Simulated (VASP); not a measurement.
# Tl12O (a cell with a defect) in VASP: further runs

The runs below take Tl12O (a cell with a defect) through single point, with PBE+D3(BJ).

Program: VASP 6.6.1. These are calculated values, not measurements. Logs are shortened: lines on timing, memory, paths and dates and some standing lists are left out, and cuts for length are marked.

## Step 1: The cell of the first run

The cell holds a defect, 13 atoms: a = 6.920 Å, b = 10.380 Å, c = 5.533 Å, α = 90.00°, β = 90.00°, γ = 120.00°.

## Step 2: Single point, PBE+D3(BJ)

INCAR

```
PREC = Accurate
ENCUT = 520
EDIFF = 1E-6
ISMEAR = -1
SIGMA = 0.1
LREAL = F
LASPH = T
NELM = 100
ALGO = Normal
ISIF = 2
LWAVE = F
LCHARG = T
GGA = PE
IVDW = 12
LELF = T
LVHAR = T
NBANDS = 93
```

KPOINTS

```
Automatic mesh
0
Gamma
  2 1 2
```

POSCAR

```
Tl12O
1.0
    6.9200000000      0.0000000000      0.0000000000
   -5.1900000000      8.9893440000      0.0000000000
    0.0000000000      0.0000000000      5.5325400000
Tl O
12 1
Direct
   -0.0119557086     -0.0143720132     -0.0236111480
    0.2135330011      0.2837325679      0.4967576973
   -0.0336656994      0.3072003517     -0.0046183337
    0.1498160623      0.5574058523      0.4993620823
   -0.0424249047      0.6367190051      0.0087617817
    0.1871466247      0.8786489446      0.5154007092
    0.4833388722     -0.0234516172      0.0025332611
    0.6354478738      0.2042593539      0.4906259453
    0.4872652228      0.3190718097     -0.0128949547
    0.6880458623      0.5874048678      0.5051543321
    0.4843546835      0.6520592065      0.0090185136
    0.6821028507      0.9056214411      0.4932155815
    0.0728212594      0.0439108300      0.3998236320
```

Potentials or basis: VASP PAW PBE potentials, release 64 (Tl_d, O).

Command:

```
cat potpaw_PBE.64/Tl_d/POTCAR potpaw_PBE.64/O/POTCAR > POTCAR
mpirun -np 1 vasp_std > vasp.out
```

OUTCAR:

```text
PREC = Accurate
   ENCUT = 520
   EDIFF = 1E-6
   ISMEAR = -1
   LREAL = F
   LASPH = T
   NELM = 100
   ISIF = 2
   GGA = PE
   IVDW = 12
 IVDW          = 12

 ion  position               nearest neighbor table
   1  0.988  0.986  0.976-  13 2.42  12 3.25   6 3.34  12 3.40   3 3.42   7 3.45   9 3.46   7 3.48
                            11 3.48   5 3.53   6 3.68   2 3.77   2 3.93
   2  0.214  0.284  0.497-  13 2.24   4 3.08  10 3.22   9 3.22   9 3.31   3 3.32   3 3.33   8 3.41
                             8 3.66   1 3.77  12 3.81   1 3.93   6 4.12
   3  0.966  0.307  0.995-   2 3.32   2 3.33   9 3.38   8 3.38   7 3.39   1 3.42   8 3.43   5 3.45
                             9 3.55   4 3.55   4 3.58  11 3.58
   4  0.150  0.557  0.499-   2 3.08   6 3.21   5 3.30  10 3.36  11 3.38   5 3.39  11 3.46   3 3.55
                            10 3.58   3 3.58   8 3.61  12 3.65
   5  0.958  0.637  0.009-  10 3.21  10 3.25   9 3.28   4 3.30  11 3.36   4 3.39   3 3.45   6 3.51
                             1 3.53   6 3.56  11 3.57   7 3.58
   6  0.187  0.879  0.515-  13 2.31   4 3.21   7 3.23   8 3.25  10 3.26  12 3.30   1 3.34   7 3.35
                             5 3.51   5 3.56  12 3.65   1 3.68   2 4.12
   7  0.483  0.977  0.003-   6 3.23  12 3.29   6 3.35  11 3.37  12 3.37   3 3.39   8 3.39   1 3.45
                             1 3.48   8 3.50   9 3.54   5 3.58
   8  0.635  0.204  0.491-   6 3.25  12 3.27   9 3.35   3 3.38   9 3.38   7 3.39   2 3.41   3 3.43
                             7 3.50   4 3.61   2 3.66  10 3.81
   9  0.487  0.319  0.987-   2 3.22   5 3.28   2 3.31   8 3.35   3 3.38   8 3.38   1 3.46  11 3.47
                             7 3.54   3 3.55  10 3.60  10 3.75
  10  0.688  0.587  0.505-   5 3.21   2 3.22   5 3.25   6 3.26  11 3.30  12 3.32  11 3.34   4 3.36
                             4 3.58   9 3.60   9 3.75   8 3.81
  11  0.484  0.652  0.009-  10 3.30  10 3.34   5 3.36   7 3.37   4 3.38   4 3.46   9 3.47   1 3.48
                            12 3.52   5 3.57   3 3.58  12 3.65
  12  0.682  0.906  0.493-  13 2.40   1 3.25   8 3.27   7 3.29   6 3.30  10 3.32   7 3.37   1 3.40
                            11 3.52   6 3.65   4 3.65  11 3.65   2 3.81
  13  0.073  0.044  0.400-   2 2.24   6 2.31  12 2.40   1 2.42

  LATTYP: Found a simple monoclinic cell.
 ALAT       =     6.9200000000
 B/A-ratio  =     0.7995000000
 C/A-ratio  =     1.3228756993
 COS(beta)  =    -0.1889822302

  Lattice vectors:

 A1 = (   6.9200000000,   0.0000000000,   0.0000000000)
 A2 = (   0.0000000000,   0.0000000000,   5.5325400000)
 A3 = (  -1.7300000000,  -8.9893440000,   0.0000000000)

Analysis of symmetry for initial positions (statically):
=====================================================================
 Subroutine PRICEL returns:
 Original cell was already a primitive cell.

 Routine SETGRP: Setting up the symmetry group for a
 simple monoclinic supercell.

 Subroutine GETGRP returns: Found  1 space group operations
 (whereof  1 operations were pure point group operations)
 out of a pool of  4 trial point group operations.

The static configuration has the point symmetry C_1 .

Analysis of symmetry for dynamics (positions and initial velocities):
=====================================================================
 Subroutine PRICEL returns:
 Original cell was already a primitive cell.

 Routine SETGRP: Setting up the symmetry group for a
 simple monoclinic supercell.

 Subroutine GETGRP returns: Found  1 space group operations
 (whereof  1 operations were pure point group operations)
 out of a pool of  4 trial point group operations.

The dynamic configuration has the point symmetry C_1 .

 Subroutine INISYM returns: Found  1 space group operations
 (whereof  1 operations are pure point group operations),
 and found     1 'primitive' translations

----------------------------------------------------------------------------------------

                                     Primitive cell

  volume of cell :     344.1586

  direct lattice vectors                    reciprocal lattice vectors
     6.920000000  0.000000000  0.000000000     0.144508671  0.083432117  0.000000000
    -5.190000000  8.989344000  0.000000000     0.000000000  0.111242823  0.000000000
     0.000000000  0.000000000  5.532540000     0.000000000  0.000000000  0.180748806

  length of vectors
     6.920000000 10.380000267  5.532540000     0.166864238  0.111242823  0.180748806

[... 40 lines left out ...]

  Cartesian coordinates                     Fractional coordinates (reciprocal lattice)
     0.072254335  0.041716058  0.000000000     0.500000000  0.000000000  0.000000000
     0.000000000  0.111242823  0.000000000     0.000000000  1.000000000  0.000000000
     0.000000000  0.000000000  0.090374403     0.000000000  0.000000000  0.500000000

  Length of vectors
     0.083432119  0.111242823  0.090374403

  Shift w.r.t. Gamma in fractional coordinates (k-lattice)
     0.000000000  0.000000000  0.000000000

 Subroutine IBZKPT returns following result:
 ===========================================

 Found      4 irreducible k-points:

 Following reciprocal coordinates:
            Coordinates               Weight
  0.000000  0.000000  0.000000      1.000000
  0.500000 -0.000000  0.000000      1.000000
  0.000000  0.000000  0.500000      1.000000
  0.500000 -0.000000  0.500000      1.000000
   k-points           NKPTS =      4   k-points in BZ     NKDIM =      4   number of bands    NBANDS=     93
   number of dos      NEDOS =    301   number of ions     NIONS =     13
   total plane-waves  NPLWV = 181440
   dimension x,y,z NGX =    54 NGY =   80 NGZ =   42
   dimension x,y,z NGXF=   108 NGYF=  160 NGZF=   84
   ions per type =              12   1
   NGX,Y,Z   is equivalent  to a cutoff of  12.97, 12.81, 12.62 a.u.
   NGXF,Y,Z  is equivalent  to a cutoff of  25.95, 25.63, 25.24 a.u.
 SYSTEM =  unknown system
   PREC   = accura    normal or accurate (medium, high low for compatibility)
   ISTART =      0    job   : 0-new  1-cont  2-samecut
   ICHARG =      2    charge: 1-file 2-atom 10-const
   ISPIN  =      1    spin polarized calculation?
   LNONCOLLINEAR =      F non collinear calculations
   LSORBIT =      F    spin-orbit coupling
   LASPH  =      T    aspherical Exc in radial PAW
   ENCUT  =  520.0 eV  38.22 Ry    6.18 a.u.  12.87 19.30 10.29*2*pi/ulx,y,z
   NELM   =    100;   NELMIN=  2; NELMDL= -5     # of ELM steps
   EDIFF  = 0.1E-05   stopping-criterion for ELM
   LREAL  =      F    real-space projection
   EDIFFG = 0.1E-04   stopping-criterion for IOM
   NSW    =      0    number of steps for IOM
   IBRION =     -1    ionic relax: 0-MD 1-quasi-New 2-CG
   NFREE  =      0    steps in history (QN), initial steepest desc. (CG)
   ISIF   =      2    stress and relaxation
   ISYM   =      2    0-nonsym 1-usesym 2-fastsym
   POTIM  = 0.5000    time-step for ionic-motion
   TEBEG  =    0.0;   TEEND  =   0.0 temperature during run
   PSTRESS=    0.0 pullay stress
   NELECT =     162.0000    total number of electrons
   NUPDOWN=      -1.0000    fix difference up-down
   EMIN   =  10.00;   EMAX   =-10.00  energy-range for DOS
   EFERMI =   0.00;   METHOD = LEGACY
   ISMEAR =    -1;   SIGMA  =   0.10  broadening in eV -4-tet -1-fermi 0-gaus
   EFERMI_NEDOS =   21; number of points for ismear=-14 and -15
   IALGO  =     38    algorithm
   IMIX   =      4    mixing-type and parameters
     AMIX     =   0.40;   BMIX     =  1.00
     AMIX_MAG =   1.60;   BMIX_MAG =  1.00
  volume/ion in A,a.u.               =      26.47       178.65
  Fermi-wavevector in a.u.,A,eV,Ry     =   1.273484  2.406536 22.065417  1.621762
  Thomas-Fermi vector in A             =   2.406305
   LORBIT       =      0    0 simple, 1 ext, 2 COOP (PROOUT), +10 PAW based schemes
   GGA     = PE    functional components
   LHFCALC =     F    Hartree Fock is set to
   AEXX    =    0.0000 exact exchange contribution
   IVDW    =    12    specifies the selected vdW correction
   LEPSILON=     F    determine dielectric tensor
   LRPA    =     F    only Hartree local field effects (RPA)
 non-spin polarized calculation
  energy-cutoff  :      520.00
  volume of cell :      344.16
 maximum number of plane-waves:      9276
 NGX is ok and might be reduce to    54
   NGX = 25   NGY = 39   NGZ = 21

 number of electron     162.0000007 magnetization

 Free energy of the ion-electron system (eV)
  ---------------------------------------------------
  ext. energy  EPLUGINS =         0.00000000
  ---------------------------------------------------
  free energy    TOTEN  =       -32.42015152 eV

  energy without entropy =      -32.32756144  energy(sigma->0) =      -32.37385648

 E-fermi :   6.7179     XC(G=0): -10.2838

 val. band max:        6.4945440936   @ k =   0.0000   0.0000   0.5000
 cond. band min:       6.8814308887   @ k =   0.0000   0.0000   0.0000
 fundamental gap:      0.3868867951
 Fermi energy:         6.7179046048

 k-point     1 :       0.0000    0.0000    0.0000
  band No.  band energies     occupation
      1     -11.3246      2.00000
      2      -5.3140      2.00000
      3      -5.2957      2.00000
      4      -5.2313      2.00000
      5      -5.1892      2.00000
      6      -5.1556      2.00000
[... 373 lines left out ...]
     92      10.2388      0.00000
     93      11.3028      0.00000

------------------------ aborting loop because EDIFF is reached ----------------------------------------

 Edisp (eV)   -4.29506

 E8    (eV) :    -2.2211

  FORCE on cell =-STRESS in cart. coord.  units (eV):
  Direction    XX          YY          ZZ          XY          YZ          ZX
  --------------------------------------------------------------------------------------
  -------------------------------------------------------------------------------------
  Total       0.02970     8.55220     9.19901    -7.38824    -0.70096    -0.08859
  in kB       0.13825    39.81345    42.82458   -34.39482    -3.26322    -0.41241
  external pressure =       27.59 kB  Pullay stress =        0.00 kB

 VOLUME and BASIS-vectors are now :
 -----------------------------------------------------------------------------
  energy-cutoff  :      520.00
  volume of cell :      344.16
      direct lattice vectors                 reciprocal lattice vectors
     6.920000000  0.000000000  0.000000000     0.144508671  0.083432117  0.000000000
    -5.190000000  8.989344000  0.000000000     0.000000000  0.111242823  0.000000000
     0.000000000  0.000000000  5.532540000     0.000000000  0.000000000  0.180748806

 POSITION                                       TOTAL-FORCE (eV/Angst)
 -----------------------------------------------------------------------------------
      1.72186      8.86015      5.40191        -0.007618     -0.011662     -0.010298
      0.00508      2.55057      2.74833        -0.009217      0.029920     -0.001234
      5.09266      2.76153      5.50699        -0.019725      0.011363     -0.008502
     -1.85621      5.01071      2.76274         0.018870     -0.004637      0.013305
      3.32185      5.72369      0.04847        -0.003636     -0.004616     -0.002142
     -3.26513      7.89848      2.85148        -0.031938     -0.001044     -0.007954
     -1.72358      8.77853      0.01402         0.009679     -0.013923      0.001506
      3.33719      1.83616      2.71441         0.010278     -0.000082     -0.004528
      1.71589      2.86825      5.46120        -0.011307      0.026543     -0.002585
      1.71265      5.28038      2.79479         0.001751     -0.004526      0.003592
     -0.03245      5.86158      0.04990         0.009082      0.005024     -0.006437
      0.01998      8.14094      2.72873        -0.031943     -0.046078     -0.004726
      0.27603      0.39473      2.21204         0.065724      0.013719      0.030002
 -----------------------------------------------------------------------------------
    total drift:                                0.000363      0.000172      0.000040

  FREE ENERGIE OF THE ION-ELECTRON SYSTEM (eV)
  ---------------------------------------------------
  free  energy   TOTEN  =       -36.7152139491 eV

  energy  without entropy=      -36.6226238709  energy(sigma->0) =      -36.66891891
```

Run time: 4.2 min. Hardware: 1 thread of Intel Xeon Platinum 8259CL at 2.50GHz (Skylake/Cascade Lake), shared host; peak memory 0.45 GiB.

What came out:

- Free energy: -36.7152 eV
- Pressure: 2.8 GPa
- Largest force: 0.074 eV/Å
- Band gap on the k mesh: zero (bands 81 and 82 overlap by 1.04 eV)
- Dispersion energy per atom: -0.330 eV

Forces in eV/Å, atoms in the order of the input:
```
Tl  -0.008 -0.012 -0.010
Tl  -0.009  0.030 -0.001
Tl  -0.020  0.011 -0.009
Tl   0.019 -0.005  0.013
Tl  -0.004 -0.005 -0.002
Tl  -0.032 -0.001 -0.008
Tl   0.010 -0.014  0.002
Tl   0.010  0.000 -0.005
Tl  -0.011  0.027 -0.003
Tl   0.002 -0.005  0.004
Tl   0.009  0.005 -0.006
Tl  -0.032 -0.046 -0.005
O    0.066  0.014  0.030
```

Stress tensor (GPa, compression positive):
```
 0.01 -3.44 -0.04
-3.44  3.98 -0.33
-0.04 -0.33  4.28
```

Levels at points of the mesh, in eV from the Fermi level:
```
           k point  band 79  band 80  band 81  band 82  band 83  band 84
(0.00, 0.00, 0.00)    -0.60    -0.55    -0.30    -0.24     0.16     0.58
(0.50, 0.00, 0.00)    -1.07    -0.80    -0.37     0.28     0.73     0.96
(0.00, 0.00, 0.50)    -1.20    -1.05    -0.63    -0.22     0.59     0.67
(0.50, 0.00, 0.50)    -0.62     0.34     0.80     0.90     1.12     1.18
```

Caveat: the k points lie up to 0.63 Å⁻¹ apart, too coarse for converged energies and pressures of a metal; spin-orbit coupling is left out, which moves the levels of the heavy elements.

## Step 3: Single point, PBE+D3(BJ)

INCAR

```
PREC     = Accurate       # precision mode
ENCUT    = 520            # plane-wave cutoff, eV
EDIFF    = 1E-7           # SCF threshold, eV
ISMEAR   = -1             # smearing method
SIGMA    = 0.1            # smearing width, eV
LREAL    = F              # projectors in reciprocal space
LASPH    = T              # aspherical terms in the spheres
NELM     = 100            # most SCF steps
ALGO     = Normal         # electronic algorithm
ISIF     = 2              # what is computed and relaxed
LWAVE    = F              # write WAVECAR
LCHARG   = F              # write CHGCAR
GGA      = PE             # functional
IVDW     = 12             # dispersion correction
NBANDS   = 93             # bands
```

KPOINTS is that of step 2.

POSCAR

```
Tl12O
1.0
    6.9200000000      0.0000000000      0.0000000000
   -5.1900000000      8.9893440000      0.0000000000
    0.0000000000      0.0000000000      5.5325400000
Tl O
12 1
Direct
   -0.0227583132      0.0302914206     -0.0638947030
    0.2411958047      0.2869508609      0.5974109541
   -0.0056560908      0.3330943838      0.0862894801
    0.1422739448      0.5521648743      0.4686093548
   -0.1043395090      0.6413816181     -0.1181916443
    0.1660058192      0.8470250999      0.5079764448
    0.5145231731     -0.0099228598      0.0005603213
    0.6649858911      0.1768983365      0.5360105847
    0.4984125196      0.2812552284      0.0292813066
    0.6258987539      0.5228746391      0.3540688364
    0.4695145901      0.6797381433     -0.0532305234
    0.7855336804      0.9136595507      0.4076427825
    0.2420552956      0.0559773883      0.2525603068
```

Potentials or basis: VASP PAW PBE potentials, release 64 (Tl_d, O).

Command:

```
cat potpaw_PBE.64/Tl_d/POTCAR potpaw_PBE.64/O/POTCAR > POTCAR
mpirun -np 1 vasp_std > vasp.out
```

Run time: 4.7 min. Hardware: 1 thread of Intel Xeon Platinum 8259CL at 2.50GHz (Skylake/Cascade Lake), shared host; peak memory 0.45 GiB.

It converged, with:

- Free energy: -34.9482 eV
- Pressure: 4.7 GPa
- Largest force: 1.593 eV/Å
- Band gap on the k mesh: zero (bands 81 and 82 overlap by 0.71 eV)
- Dispersion energy per atom: -0.331 eV

Forces on the atoms (eV/Å):
```
Tl   0.772 -0.487 -0.385
Tl  -0.477 -0.563 -0.642
Tl  -0.011 -0.202 -0.485
Tl   0.229  0.307  0.248
Tl   0.035 -0.273  0.748
Tl   0.168  0.843 -0.806
Tl  -0.888 -0.430  0.329
Tl  -0.145  0.184 -0.253
Tl   0.257 -0.240 -0.144
Tl   0.494  1.431  0.496
Tl  -0.051 -0.105  0.067
Tl  -0.467 -0.286  0.795
O    0.083 -0.179  0.032
```

Stress tensor (GPa, compression positive):
```
 1.75 -2.91 -0.74
-2.91  6.22 -0.59
-0.74 -0.59  6.26
```

Levels at points of the mesh, in eV from the Fermi level:
| k point | band 78 | band 79 | band 80 | band 81 | band 82 | band 83 | band 84 | band 85 |
| --- | --- | --- | --- | --- | --- | --- | --- | --- |
| (0.00, 0.00, 0.00) | -1.18 | -0.94 | -0.62 | -0.50 | 0.00 | 0.57 | 0.69 | 0.92 |
| (0.50, 0.00, 0.00) | -1.00 | -0.92 | -0.39 | -0.30 | 0.11 | 0.50 | 0.86 | 1.34 |
| (0.00, 0.00, 0.50) | -1.32 | -1.04 | -0.57 | -0.15 | -0.06 | 0.49 | 0.74 | 1.37 |
| (0.50, 0.00, 0.50) | -1.23 | -0.94 | -0.19 | 0.65 | 0.84 | 1.23 | 1.55 | 1.65 |

Caveat: the k points lie up to 0.63 Å⁻¹ apart, too coarse for converged energies and pressures of a metal; the atoms stand as in a frame of molecular dynamics; spin-orbit coupling is left out, which moves the levels of the heavy elements.

## Step 4: Single point, PBE+D3(BJ)

INCAR

```
  PREC = Accurate
  ENCUT = 520
  EDIFF = 1E-6
  ISMEAR = -1
  SIGMA = 0.1
  LREAL = F
  LASPH = T
  NELM = 100
  ALGO = Normal
  ISIF = 2
  LWAVE = F
  LCHARG = T
  GGA = PE
  IVDW = 12
  LELF = T
  LVHAR = T
  NBANDS = 93
```

KPOINTS is that of step 3.

POSCAR

```
Tl12O
1.0
    6.9200000000      0.0000000000      0.0000000000
   -5.1900000000      8.9893440000      0.0000000000
    0.0000000000      0.0000000000      5.5325400000
Tl O
12 1
Direct
    0.0292421431      0.0335174625     -0.0973151572
    0.2300936667      0.2869842338      0.5607008716
   -0.0079706054      0.3258079789      0.0517122334
    0.0993810516      0.5362460264      0.5386675921
   -0.1660841542      0.6123694899     -0.1620955294
    0.2647940812      0.8819219734      0.5038915218
    0.4368294882     -0.0364431487      0.0380837735
    0.7040492528      0.2027400442      0.5172850083
    0.5301339443      0.2584059526     -0.0093447133
    0.6182428754      0.5254220998      0.3117736157
    0.4222291861      0.7038778358      0.0339084760
    0.8151187782      0.9211795655      0.4577282767
    0.2360853731      0.0989616150      0.3488994205
```

Command:

```
cat potpaw_PBE.64/Tl_d/POTCAR potpaw_PBE.64/O/POTCAR > POTCAR
mpirun -np 1 vasp_std > vasp.out
```

It took 4.3 min on 1 thread of Intel Xeon Platinum 8259CL at 2.50GHz (Skylake/Cascade Lake), shared host; peak memory 0.45 GiB.

Results (log left out):

| Property | Result |
| --- | --- |
| Free energy | -34.0222 eV |
| Pressure | 6.5 GPa |
| Largest force | 2.123 eV/Å |
| Band gap on the k mesh | zero (bands 81 and 82 overlap by 0.26 eV) |
| Dispersion energy per atom | -0.332 eV |

Forces on the atoms (eV/Å):
```
Tl   0.111 -0.405  1.444
Tl   0.136  0.232 -0.299
Tl   0.693  0.133 -0.025
Tl   1.008  0.317 -0.574
Tl  -0.978  0.769  0.342
Tl  -0.769 -0.482  0.958
Tl  -0.051  1.049 -1.213
Tl   0.129 -0.525 -0.245
Tl  -0.975  1.023  0.304
Tl  -0.001  0.734  0.239
Tl   1.247 -1.714 -0.107
Tl  -0.338 -0.697 -0.835
O   -0.214 -0.435  0.011
```

Stress tensor (GPa, compression positive):
```
 3.70 -3.66 -1.50
-3.66  8.01 -0.36
-1.50 -0.36  7.66
```

Levels at points of the mesh, in eV from the Fermi level:
| k point | band 77 | band 78 | band 79 | band 80 | band 81 | band 82 | band 83 | band 84 | band 85 | band 86 |
| --- | --- | --- | --- | --- | --- | --- | --- | --- | --- | --- |
| (0.00, 0.00, 0.00) | -1.58 | -1.37 | -0.84 | -0.66 | -0.15 | 0.14 | 0.24 | 0.69 | 0.87 | 1.11 |
| (0.50, 0.00, 0.00) | -1.68 | -1.46 | -0.86 | -0.51 | -0.24 | -0.01 | 0.35 | 0.76 | 1.38 | 1.64 |
| (0.00, 0.00, 0.50) | -1.66 | -1.45 | -1.08 | -0.70 | -0.21 | 0.01 | 0.58 | 0.99 | 1.30 | 1.67 |
| (0.50, 0.00, 0.50) | -1.46 | -1.05 | -0.74 | -0.45 | 0.25 | 0.98 | 1.05 | 1.20 | 1.78 | 2.01 |

Caveat: the k points lie up to 0.63 Å⁻¹ apart; the atoms stand as in a frame of molecular dynamics; spin-orbit coupling is left out, which moves the levels of the heavy elements.

(Part 1 of 2 ends here.)
